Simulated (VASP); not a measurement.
# CaPb (Fm-3m) in VASP: further runs

Runs on CaPb. Level: r2SCAN. Tasks: single point, relaxation of cell and atoms.

Program: VASP 6.6.1. These are calculated values, not measurements. Logs are shortened: lines on timing, memory, paths and dates and some standing lists are left out, and cuts for length are marked.

### Step 1. The cell of the first run

The structure is cubic, space group Fm-3m (No. 225). The conventional cell has a = 5.651 Å, b = 5.651 Å, c = 5.651 Å, α = 90.00°, β = 90.00°, γ = 90.00°. Within 3.7 Å of Ca (site symmetry m-3m) lie 6 Pb at 2.83 Å. Within 3.7 Å of Pb (site symmetry m-3m) lie 6 Ca at 2.83 Å.

### Step 2. Single point, r2SCAN

The input, POSCAR:

```
CaPb
1.0
    0.0000000000      2.8256216509      2.8256216509
    2.8256216509      0.0000000000      2.8256216509
    2.8256216509      2.8256216509      0.0000000000
Ca Pb
1 1
Direct
    0.0000000000      0.0000000000      0.0000000000
    0.5000000000      0.5000000000      0.5000000000
```

The input, INCAR.step1:

```
SYSTEM = CaPb
ALGO = Normal
EDIFF = 1E-5
ENCUT = 550
GGA = PE
GGA_COMPAT = .False.
ISMEAR = -1
LASPH = .True.
LCHARG = .False.
LREAL = .False.
LWAVE = .True.
NBANDS = 19
NELM = 120
PREC = Accurate
SIGMA = 0.1
```

The input, INCAR.step2:

```
SYSTEM = CaPb
ALGO = Normal
EDIFF = 1E-6
ENCUT = 550
GGA_COMPAT = .False.
ISIF = 2
ISMEAR = -1
ISTART = 1
LASPH = .True.
LCHARG = .True.
LELF = .True.
LMIXTAU = .True.
LREAL = .False.
LVHAR = .True.
LWAVE = .False.
METAGGA = R2SCAN
NBANDS = 19
NELM = 120
PREC = Accurate
SIGMA = 0.1
```

The input, KPOINTS:

```
k-points
0
Gamma
  6 6 6
  0 0 0
```

Potentials or basis: VASP PAW PBE potentials, release 64 (Ca_sv, Pb_d).

On the command line:

```console
$ cat potpaw_PBE.64/Ca_sv/POTCAR potpaw_PBE.64/Pb_d/POTCAR > POTCAR
$ cp INCAR.step1 INCAR
$ mpirun -np 1 vasp_std > vasp.out
$ cp INCAR.step2 INCAR
$ mpirun -np 1 vasp_std > vasp.out
```

OUTCAR:

```text
SYSTEM = CaPb
   EDIFF = 1E-6
   ENCUT = 550
   ISIF = 2
   ISMEAR = -1
   ISTART = 1
   LASPH = .True.
   LREAL = .False.
   METAGGA = R2SCAN
   NELM = 120
   PREC = Accurate

 ion  position               nearest neighbor table
   1  0.000  0.000  0.000-   2 2.83   2 2.83   2 2.83   2 2.83   2 2.83   2 2.83
   2  0.500  0.500  0.500-   1 2.83   1 2.83   1 2.83   1 2.83   1 2.83   1 2.83

  LATTYP: Found a face centered cubic cell.
 ALAT       =     5.6512433018

  Lattice vectors:

 A1 = (   0.0000000000,   2.8256216509,   2.8256216509)
 A2 = (   2.8256216509,   0.0000000000,   2.8256216509)
 A3 = (   2.8256216509,   2.8256216509,   0.0000000000)

Analysis of symmetry for initial positions (statically):
=====================================================================
 Subroutine PRICEL returns:
 Original cell was already a primitive cell.

 Routine SETGRP: Setting up the symmetry group for a
 face centered cubic supercell.

 Subroutine GETGRP returns: Found 48 space group operations
 (whereof 48 operations were pure point group operations)
 out of a pool of 48 trial point group operations.

The static configuration has the point symmetry O_h .

Analysis of symmetry for dynamics (positions and initial velocities):
=====================================================================
 Subroutine PRICEL returns:
 Original cell was already a primitive cell.

 Routine SETGRP: Setting up the symmetry group for a
 face centered cubic supercell.

 Subroutine GETGRP returns: Found 48 space group operations
 (whereof 48 operations were pure point group operations)
 out of a pool of 48 trial point group operations.

The dynamic configuration has the point symmetry O_h .

 Subroutine INISYM returns: Found 48 space group operations
 (whereof 48 operations are pure point group operations),
 and found     1 'primitive' translations

----------------------------------------------------------------------------------------

                                     Primitive cell

  volume of cell :      45.1203

  direct lattice vectors                    reciprocal lattice vectors
     0.000000000  2.825621651  2.825621651    -0.176952212  0.176952212  0.176952212
     2.825621651  0.000000000  2.825621651     0.176952212 -0.176952212  0.176952212
     2.825621651  2.825621651  0.000000000     0.176952212  0.176952212 -0.176952212

  length of vectors
     3.996032461  3.996032461  3.996032461     0.306490221  0.306490221  0.306490221

  position of ions in fractional coordinates (direct lattice)
     0.000000000  0.000000000  0.000000000
     0.500000000  0.500000000  0.500000000

  ion indices of the primitive-cell ions
   primitive index   ion index
                 1           1
                 2           2

----------------------------------------------------------------------------------------

 KPOINTS: k-points

Automatic generation of k-mesh.
 Grid dimensions read from file:
 generate k-points for:    6    6    6

 Generating k-lattice:

  Cartesian coordinates                     Fractional coordinates (reciprocal lattice)
    -0.029492035  0.029492035  0.029492035     0.166666667  0.000000000  0.000000000
     0.029492035 -0.029492035  0.029492035     0.000000000  0.166666667  0.000000000
     0.029492035  0.029492035 -0.029492035     0.000000000  0.000000000  0.166666667

  Length of vectors
     0.051081703  0.051081703  0.051081703

  Shift w.r.t. Gamma in fractional coordinates (k-lattice)
     0.000000000  0.000000000  0.000000000

 Subroutine IBZKPT returns following result:
 ===========================================

 Found     16 irreducible k-points:

 Following reciprocal coordinates:
            Coordinates               Weight
  0.000000  0.000000  0.000000      1.000000
  0.166667  0.000000  0.000000      8.000000
  0.333333  0.000000  0.000000      8.000000
  0.500000  0.000000  0.000000      4.000000
  0.166667  0.166667  0.000000      6.000000
  0.333333  0.166667  0.000000     24.000000
[... 8 lines left out ...]
 -0.333333  0.333333  0.166667     24.000000
 -0.333333  0.500000  0.166667     12.000000
   k-points           NKPTS =     16   k-points in BZ     NKDIM =     16   number of bands    NBANDS=     19
   number of dos      NEDOS =    301   number of ions     NIONS =      2
   total plane-waves  NPLWV =  32768
   dimension x,y,z NGX =    32 NGY =   32 NGZ =   32
   dimension x,y,z NGXF=    64 NGYF=   64 NGZF=   64
   ions per type =               1   1
   NGX,Y,Z   is equivalent  to a cutoff of  13.31, 13.31, 13.31 a.u.
   NGXF,Y,Z  is equivalent  to a cutoff of  26.63, 26.63, 26.63 a.u.
 SYSTEM =  CaPb
   PREC   = accura    normal or accurate (medium, high low for compatibility)
   ISTART =      1    job   : 0-new  1-cont  2-samecut
   ICHARG =      0    charge: 1-file 2-atom 10-const
   ISPIN  =      1    spin polarized calculation?
   LNONCOLLINEAR =      F non collinear calculations
   LSORBIT =      F    spin-orbit coupling
   LASPH  =      T    aspherical Exc in radial PAW
   ENCUT  =  550.0 eV  40.42 Ry    6.36 a.u.   7.64  7.64  7.64*2*pi/ulx,y,z
   NELM   =    120;   NELMIN=  2; NELMDL=  0     # of ELM steps
   EDIFF  = 0.1E-05   stopping-criterion for ELM
   LREAL  =      F    real-space projection
   EDIFFG = 0.1E-04   stopping-criterion for IOM
   NSW    =      0    number of steps for IOM
   IBRION =     -1    ionic relax: 0-MD 1-quasi-New 2-CG
   NFREE  =      0    steps in history (QN), initial steepest desc. (CG)
   ISIF   =      2    stress and relaxation
   ISYM   =      2    0-nonsym 1-usesym 2-fastsym
   POTIM  = 0.5000    time-step for ionic-motion
   TEBEG  =    0.0;   TEEND  =   0.0 temperature during run
   PSTRESS=    0.0 pullay stress
   NELECT =      24.0000    total number of electrons
   NUPDOWN=      -1.0000    fix difference up-down
   EMIN   =  10.00;   EMAX   =-10.00  energy-range for DOS
   EFERMI =   0.00;   METHOD = LEGACY
   ISMEAR =    -1;   SIGMA  =   0.10  broadening in eV -4-tet -1-fermi 0-gaus
   EFERMI_NEDOS =   21; number of points for ismear=-14 and -15
   IALGO  =     38    algorithm
   IMIX   =      4    mixing-type and parameters
     AMIX     =   0.40;   BMIX     =  1.00
     AMIX_MAG =   1.60;   BMIX_MAG =  1.00
  volume/ion in A,a.u.               =      22.56       152.24
  Fermi-wavevector in a.u.,A,eV,Ry     =   1.326441  2.506610 23.938709  1.759445
  Thomas-Fermi vector in A             =   2.455827
   LORBIT       =      0    0 simple, 1 ext, 2 COOP (PROOUT), +10 PAW based schemes
   METAGGA = R2SCAN    functional components
   LHFCALC =     F    Hartree Fock is set to
   AEXX    =    0.0000 exact exchange contribution
   IVDW    =     0    specifies the selected vdW correction
   LEPSILON=     F    determine dielectric tensor
   LRPA    =     F    only Hartree local field effects (RPA)
 non-spin polarized calculation
  energy-cutoff  :      550.00
  volume of cell :       45.12
 maximum number of plane-waves:      1363
 NGX is ok and might be reduce to    32
   NGX = 15   NGY = 15   NGZ = 15

 number of electron      23.9999998 magnetization

 Free energy of the ion-electron system (eV)
  ---------------------------------------------------
  ext. energy  EPLUGINS =         0.00000000
  ---------------------------------------------------
  free energy    TOTEN  =       -62.23246254 eV

  energy without entropy =      -62.14903490  energy(sigma->0) =      -62.19074872

 E-fermi :   7.3450     XC(G=0): -11.5575

 val. band max:        7.3437208350   @ k =  -0.3333   0.1667   0.0000
 cond. band min:       7.3668593385   @ k =   0.5000   0.1667   0.0000
 fundamental gap:      0.0231385035
 Fermi energy:         7.3449732273

 k-point     1 :       0.0000    0.0000    0.0000
  band No.  band energies     occupation
      1     -34.4746      2.00000
      2     -14.7156      2.00000
      3     -14.7156      2.00000
      4     -14.7156      2.00000
      5     -10.3222      2.00000
      6     -10.3222      2.00000
[... 11 lines left out ...]
     18      11.7984      0.00000
     19      14.7175      0.00000

 k-point     2 :       0.1667    0.0000    0.0000
  band No.  band energies     occupation
      1     -34.4699      2.00000
      2     -14.7865      2.00000
      3     -14.7502      2.00000
      4     -14.7502      2.00000
      5     -10.2626      2.00000
      6     -10.2626      2.00000
[... 11 lines left out ...]
     18      13.9965      0.00000
     19      15.8038      0.00000

 k-point     3 :       0.3333    0.0000    0.0000
  band No.  band energies     occupation
      1     -34.4604      2.00000
      2     -14.9231      2.00000
      3     -14.8174      2.00000
      4     -14.8174      2.00000
      5     -10.1667      2.00000
      6     -10.1524      2.00000
[... 11 lines left out ...]
     18      16.2585      0.00000
     19      16.2585      0.00000

 k-point     4 :       0.5000    0.0000    0.0000
  band No.  band energies     occupation
      1     -34.4557      2.00000
      2     -14.9890      2.00000
      3     -14.8500      2.00000
      4     -14.8500      2.00000
      5     -10.1516      2.00000
      6     -10.1280      2.00000
[... 11 lines left out ...]
     18      16.7218      0.00000
     19      16.7218      0.00000

 k-point     5 :       0.1667    0.1667    0.0000
  band No.  band energies     occupation
      1     -34.4686      2.00000
      2     -14.8332      2.00000
      3     -14.7360      2.00000
      4     -14.7360      2.00000
      5     -10.3080      2.00000
      6     -10.2250      2.00000
[... 11 lines left out ...]
     18      13.5609      0.00000
     19      16.1843      0.00000

 k-point     6 :       0.3333    0.1667    0.0000
  band No.  band energies     occupation
      1     -34.4613      2.00000
      2     -14.9092      2.00000
      3     -14.7924      2.00000
      4     -14.7789      2.00000
      5     -10.2417      2.00000
      6     -10.2151      2.00000
[... 11 lines left out ...]
     18      14.7816      0.00000
     19      17.1713      0.00000

 k-point     7 :       0.5000    0.1667    0.0000
  band No.  band energies     occupation
      1     -34.4552      2.00000
      2     -14.9494      2.00000
      3     -14.8506      2.00000
      4     -14.8341      2.00000
      5     -10.1715      2.00000
      6     -10.1404      2.00000
[... 11 lines left out ...]
     18      15.0218      0.00000
     19      15.9674      0.00000

 k-point     8 :      -0.3333    0.1667    0.0000
  band No.  band energies     occupation
      1     -34.4565      2.00000
      2     -14.9486      2.00000
      3     -14.8472      2.00000
      4     -14.8184      2.00000
      5     -10.1921      2.00000
      6     -10.1541      2.00000
[... 11 lines left out ...]
     18      14.6826      0.00000
     19      16.3792      0.00000

 k-point     9 :      -0.1667    0.1667    0.0000
  band No.  band energies     occupation
      1     -34.4638      2.00000
      2     -14.8768      2.00000
      3     -14.8061      2.00000
      4     -14.7592      2.00000
      5     -10.2538      2.00000
      6     -10.1861      2.00000
[... 11 lines left out ...]
     18      16.1925      0.00000
     19      16.3177      0.00000

 k-point    10 :       0.3333    0.3333    0.0000
  band No.  band energies     occupation
      1     -34.4583      2.00000
      2     -14.9199      2.00000
      3     -14.7707      2.00000
      4     -14.7707      2.00000
      5     -10.2798      2.00000
      6     -10.2573      2.00000
[... 11 lines left out ...]
     18      14.5356      0.00000
     19      15.3266      0.00000

 k-point    11 :       0.5000    0.3333    0.0000
  band No.  band energies     occupation
      1     -34.4544      2.00000
      2     -14.8992      2.00000
      3     -14.8215      2.00000
      4     -14.8017      2.00000
      5     -10.2462      2.00000
      6     -10.2386      2.00000
[... 11 lines left out ...]
     18      14.3128      0.00000
     19      15.8920      0.00000

 k-point    12 :      -0.3333    0.3333    0.0000
  band No.  band energies     occupation
      1     -34.4536      2.00000
      2     -14.9089      2.00000
      3     -14.8491      2.00000
      4     -14.8397      2.00000
      5     -10.2406      2.00000
      6     -10.1769      2.00000
[... 11 lines left out ...]
     18      14.7310      0.00000
     19      15.9011      0.00000

 k-point    13 :       0.5000    0.5000    0.0000
  band No.  band energies     occupation
      1     -34.4540      2.00000
      2     -14.8949      2.00000
      3     -14.7851      2.00000
      4     -14.7851      2.00000
      5     -10.2979      2.00000
      6     -10.2734      2.00000
[... 11 lines left out ...]
     18      13.7995      0.00000
     19      15.3719      0.00000

 k-point    14 :       0.5000    0.3333    0.1667
  band No.  band energies     occupation
      1     -34.4561      2.00000
      2     -14.9237      2.00000
      3     -14.8354      2.00000
      4     -14.7992      2.00000
      5     -10.2395      2.00000
      6     -10.2032      2.00000
[... 11 lines left out ...]
     18      14.6235      0.00000
     19      17.1286      0.00000

 k-point    15 :      -0.3333    0.3333    0.1667
  band No.  band energies     occupation
      1     -34.4535      2.00000
      2     -14.9092      2.00000
      3     -14.8461      2.00000
      4     -14.8425      2.00000
      5     -10.2394      2.00000
      6     -10.1578      2.00000
[... 11 lines left out ...]
     18      14.3098      0.00000
     19      16.6510      0.00000

 k-point    16 :      -0.3333    0.5000    0.1667
  band No.  band energies     occupation
      1     -34.4531      2.00000
      2     -14.8709      2.00000
      3     -14.8549      2.00000
      4     -14.8161      2.00000
      5     -10.2898      2.00000
      6     -10.2147      2.00000
[... 11 lines left out ...]
     18      14.1521      0.00000
     19      17.0524      0.00000

------------------------ aborting loop because EDIFF is reached ----------------------------------------

  FORCE on cell =-STRESS in cart. coord.  units (eV):
  Direction    XX          YY          ZZ          XY          YZ          ZX
  --------------------------------------------------------------------------------------
  -------------------------------------------------------------------------------------
  Total        8.5800080      8.5800080      8.5800080     -0.0000000      0.0000000     -0.0000000
  in kB      304.6675836    304.6675836    304.6675836     -0.0000000      0.0000000     -0.0000000
  external PRESSURE =     304.6675836 kB  Pullay stress =       0.0000000 kB

 VOLUME and BASIS-vectors are now :
 -----------------------------------------------------------------------------
  energy-cutoff  :      550.00
  volume of cell :       45.12
      direct lattice vectors                 reciprocal lattice vectors
     0.000000000  2.825621651  2.825621651    -0.176952212  0.176952212  0.176952212
     2.825621651  0.000000000  2.825621651     0.176952212 -0.176952212  0.176952212
     2.825621651  2.825621651  0.000000000     0.176952212  0.176952212 -0.176952212

 POSITION                                       TOTAL-FORCE (eV/Angst)
 -----------------------------------------------------------------------------------
      0.00000      0.00000      0.00000         0.000000      0.000000      0.000000
      2.82562      2.82562      2.82562         0.000000     -0.000000     -0.000000
 -----------------------------------------------------------------------------------
    total drift:                                0.000000     -0.000000      0.000000

  FREE ENERGIE OF THE ION-ELECTRON SYSTEM (eV)
  ---------------------------------------------------
  free  energy   TOTEN  =       -62.2324625395 eV

  energy  without entropy=      -62.1490349031  energy(sigma->0) =      -62.19074872
```

It took 25 s on 1 thread of Intel Xeon 6975P-C (Granite Rapids), shared host; peak memory 0.19 GiB.

What came out:

```yaml
Free_energy: -62.2325 eV
Pressure: 30.5 GPa
Band_gap_on_the_k_mesh: zero (bands 12 and 13 overlap by 3.71 eV)
```

Levels at points of the mesh, in eV from the Fermi level:
```tsv
k point	band 9	band 10	band 11	band 12	band 13	band 14
(0.00, 0.00, 0.00)	-17.55	-11.10	3.20	3.20	3.20	3.79
(0.50, 0.00, 0.00)	-17.43	-8.64	-4.14	-0.21	-0.21	4.95
(0.50, 0.50, 0.00)	-17.42	-8.99	-2.81	0.87	0.87	1.00
```

Caveat: the cell stands under pressure; the PAW data sets were made with another functional, which shifts forces and pressure a little; spin-orbit coupling is left out, which moves the levels of the heavy elements.

### Step 3. Single point, r2SCAN

This run uses another cell than the first one, of 24.59 Å³/atom.

The input, POSCAR:

```
CaPb
1.0
    0.0000000000      2.9081318111      2.9081318111
    2.9081318111      0.0000000000      2.9081318111
    2.9081318111      2.9081318111      0.0000000000
Ca Pb
1 1
Direct
    0.0000000000      0.0000000000      0.0000000000
    0.5000000000      0.5000000000      0.5000000000
```

The input, INCAR.step1:

```
SYSTEM = CaPb
PREC = Accurate
ENCUT = 550
ISMEAR = -1
SIGMA = 0.1
LREAL = .False.
LASPH = .True.
NELM = 120
NBANDS = 19
GGA = PE
ALGO = Normal
EDIFF = 1E-5
LWAVE = .True.
LCHARG = .False.
GGA_COMPAT = .False.
```

The input, INCAR.step2:

```
SYSTEM = CaPb
PREC = Accurate
ENCUT = 550
EDIFF = 1E-6
ISMEAR = -1
SIGMA = 0.1
LREAL = .False.
LASPH = .True.
NELM = 120
ALGO = Normal
ISIF = 2
LWAVE = .False.
LCHARG = .False.
METAGGA = R2SCAN
LMIXTAU = .True.
NBANDS = 19
ISTART = 1
GGA_COMPAT = .False.
```

The input, KPOINTS:

```
regular mesh
0
Gamma
  6 6 6
  0 0 0
```

Potentials or basis: VASP PAW PBE potentials, release 64 (Ca_sv, Pb_d).

On the command line:

```console
$ cat potpaw_PBE.64/Ca_sv/POTCAR potpaw_PBE.64/Pb_d/POTCAR > POTCAR
$ cp INCAR.step1 INCAR
$ mpirun -np 1 vasp_std > vasp.out
$ cp INCAR.step2 INCAR
$ mpirun -np 1 vasp_std > vasp.out
```

Wall time 24 s (1 thread of Intel Xeon 6975P-C (Granite Rapids), shared host); peak memory 0.19 GiB.

The run converged. Its results:

```yaml
Free_energy: -62.8713 eV
Pressure: 20.3 GPa
Band_gap_on_the_k_mesh: zero (bands 12 and 13 overlap by 3.70 eV)
```

Levels at points of the mesh, in eV from the Fermi level:
| k point | band 9 | band 10 | band 11 | band 12 | band 13 | band 14 |
| --- | --- | --- | --- | --- | --- | --- |
| (0.00, 0.00, 0.00) | -17.41 | -10.74 | 3.15 | 3.15 | 3.15 | 3.35 |
| (0.50, 0.00, 0.00) | -17.34 | -8.64 | -3.89 | -0.14 | -0.14 | 4.81 |
| (0.50, 0.50, 0.00) | -17.31 | -8.84 | -2.72 | 0.67 | 0.67 | 1.11 |

Caveat: the cell stands under pressure; the PAW data sets were made with another functional, which shifts forces and pressure a little; spin-orbit coupling is left out, which moves the levels of the heavy elements.

[end of part 1 of 2]
